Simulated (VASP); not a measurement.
A run of VASP 6.6.1 is set up as follows.

Contents of INCAR:

```
PREC     = Accurate       # precision mode
ENCUT    = 520            # plane-wave cutoff, eV
EDIFF    = 1E-6           # SCF threshold, eV
ISMEAR   = -1             # smearing method
SIGMA    = 0.1            # smearing width, eV
LREAL    = False          # projectors in reciprocal space
LASPH    = True           # aspherical terms in the spheres
NELM     = 60             # most SCF steps
ALGO     = Fast           # electronic algorithm
ISIF     = 2              # what is computed and relaxed
LWAVE    = False          # write WAVECAR
LCHARG   = True           # write CHGCAR
GGA      = PE             # functional
LELF     = True           # ELF
LVHAR    = True         
NBANDS   = 69             # bands
```

Contents of KPOINTS:

```
regular mesh
0
Gamma
  3 3 2
```

File POSCAR:

```
Ba3Tl2RuCl2O5
1.0
    0.0153960000      4.4626000000     -0.0410090000
    4.5424440000      0.0153960000     -0.0043300000
    2.2915460000      2.3585710000    -12.7850310000
Tl Ba Cl O Ru
2 3 2 5 1
Direct
    0.5866012623      0.5798125065      0.8301464799
    0.4216607654      0.4250859996      0.1665241556
    0.0207215163      0.0077531664      0.9976896153
    0.1595920973      0.1350620474      0.6679561019
    0.8339313513      0.8183457615      0.3300365773
    0.7001882510      0.6664139023      0.5734984458
    0.2686896884      0.2845241825      0.4171991695
    0.4764941887      0.4808507403     -0.0058557256
    0.5767137632      0.0654010407      0.8119790526
    0.1033392382      0.5852600113      0.7954866113
    0.4247031630      0.9110899957      0.1881467732
    0.8968829281      0.4197802362      0.2064145233
    0.7396192870      0.2054854314      0.5229773945
```

Potentials or basis: VASP PAW PBE potentials, release 64 (Tl_d, Ba_sv, Cl, O, Ru_pv).

Run with:

```console
$ cat potpaw_PBE.64/Tl_d/POTCAR potpaw_PBE.64/Ba_sv/POTCAR potpaw_PBE.64/Cl/POTCAR potpaw_PBE.64/O/POTCAR potpaw_PBE.64/Ru_pv/POTCAR > POTCAR
$ mpirun -np 1 vasp_std > vasp.out
```

Problem. What does it give for the band gap on the k mesh?

Solution. None (metal or under the smearing width).

Problem. What does it give for the largest force?

Solution. 2.247 eV/Å.

Forces in eV/Å, atoms in the order of the input:
```
Tl  -0.744  0.059  1.006
Tl  -0.201 -0.038 -0.094
Ba   0.084  0.150  0.102
Ba   0.081  0.030 -2.245
Ba   0.343 -0.068  1.563
Cl   0.802  0.088  0.259
Cl  -0.167  0.227 -0.915
O   -0.156 -0.210 -1.283
O    0.915  0.066  0.216
O   -0.192 -0.110  0.236
O    0.110 -0.109 -0.126
O   -0.313  0.133  0.153
Ru  -0.561 -0.218  1.127
```

Caveat: the k mesh is coarse (spacing up to 0.48 Å⁻¹), so the values aren't converged. Spin-orbit coupling is left out, which matters for the levels of Ba, Tl.

Timing: the PBE single point behind this (13 atoms in its input) needed 3 min (wall time) on one MPI rank of Intel Xeon 6975P-C (Granite Rapids). The host was shared with other jobs.
